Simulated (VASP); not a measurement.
All values below come from PBE GGA, VASP's PBE PAW potentials (set 64) (plane waves; VASP 6.6.1).

A VASP calculation is set up with these files.

### POSCAR
```
Be2C
4.340
  0.0000000000   0.5000000000   0.5000000000
  0.5000000000   0.0000000000   0.5000000000
  0.5000000000   0.5000000000   0.0000000000
Be C
2 1
Cartesian
  0.2500000000   0.2500000000   0.2500000000
  0.7500000000   0.7500000000   0.7500000000
  0.0000000000   0.0000000000   0.0000000000
```

KPOINTS:
```
Automatic mesh
0
Gamma
7 7 7
0 0 0
```

### INCAR
```
SYSTEM = Be2C
PREC = Accurate; ENCUT = 520; LREAL = .FALSE.
LASPH = .TRUE.
EDIFF = 1E-6; NELM = 100; ALGO = Normal
ISMEAR = 0; SIGMA = 0.05
GGA = PE
ISIF = 2
LWAVE = .FALSE.; LCHARG = .FALSE.
```

POTCAR, in this order: Be C (PBE.64 set). Program: vasp_std.

Output of the run:

**OSZICAR**
```
       N       E                     dE             d eps       ncg     rms          rms(c)
DAV:   1     0.336882353826E+01    0.33688E+01   -0.42499E+03   328   0.920E+02
DAV:   2    -0.181628120929E+02   -0.21532E+02   -0.18465E+02   488   0.121E+02
DAV:   3    -0.185499181103E+02   -0.38711E+00   -0.37072E+00   384   0.157E+01
DAV:   4    -0.185514855681E+02   -0.15675E-02   -0.15675E-02   520   0.119E+00
DAV:   5    -0.185514892482E+02   -0.36802E-05   -0.36802E-05   344   0.194E-02    0.533E+00
DAV:   6    -0.175169972559E+02    0.10345E+01   -0.41605E+00   328   0.114E+01    0.213E+00
DAV:   7    -0.174627220397E+02    0.54275E-01   -0.15146E-01   464   0.320E+00    0.125E+00
DAV:   8    -0.174535812050E+02    0.91408E-02   -0.99312E-03   320   0.147E+00    0.147E-01
DAV:   9    -0.174536206951E+02   -0.39490E-04   -0.56702E-05   528   0.729E-02    0.114E-01
DAV:  10    -0.174536665616E+02   -0.45867E-04   -0.14344E-04   328   0.103E-01    0.124E-02
DAV:  11    -0.174536625501E+02    0.40116E-05   -0.37276E-05   360   0.344E-02    0.255E-03
DAV:  12    -0.174536624622E+02    0.87843E-07   -0.94984E-07   216   0.979E-03
   1 F= -.17453662E+02 E0= -.17453662E+02  d E =-.303463E-18
```

OUTCAR:
```
------------------------ aborting loop because EDIFF is reached ----------------------------------------
  FORCE on cell =-STRESS in cart. coord.  units (eV):
  Direction    XX          YY          ZZ          XY          YZ          ZX
  --------------------------------------------------------------------------------------
  Total       -0.1544739     -0.1544739     -0.1544739      0.0000000      0.0000000      0.0000000
  in kB      -12.1103469    -12.1103469    -12.1103469      0.0000000      0.0000000      0.0000000
  external PRESSURE =     -12.1103469 kB  Pullay stress =       0.0000000 kB
  volume of cell :       20.44
      direct lattice vectors                 reciprocal lattice vectors
     0.000000000  2.170000000  2.170000000    -0.230414747  0.230414747  0.230414747
     2.170000000  0.000000000  2.170000000     0.230414747 -0.230414747  0.230414747
     2.170000000  2.170000000  0.000000000     0.230414747  0.230414747 -0.230414747
  FREE ENERGIE OF THE ION-ELECTRON SYSTEM (eV)
  ---------------------------------------------------
  free  energy   TOTEN  =       -17.4536624622 eV

  energy  without entropy=      -17.4536624622  energy(sigma->0) =      -17.45366246
```
(Selected blocks of OUTCAR.)

The compound is Be2C in the antifluorite structure. The cell was not relaxed at this level.
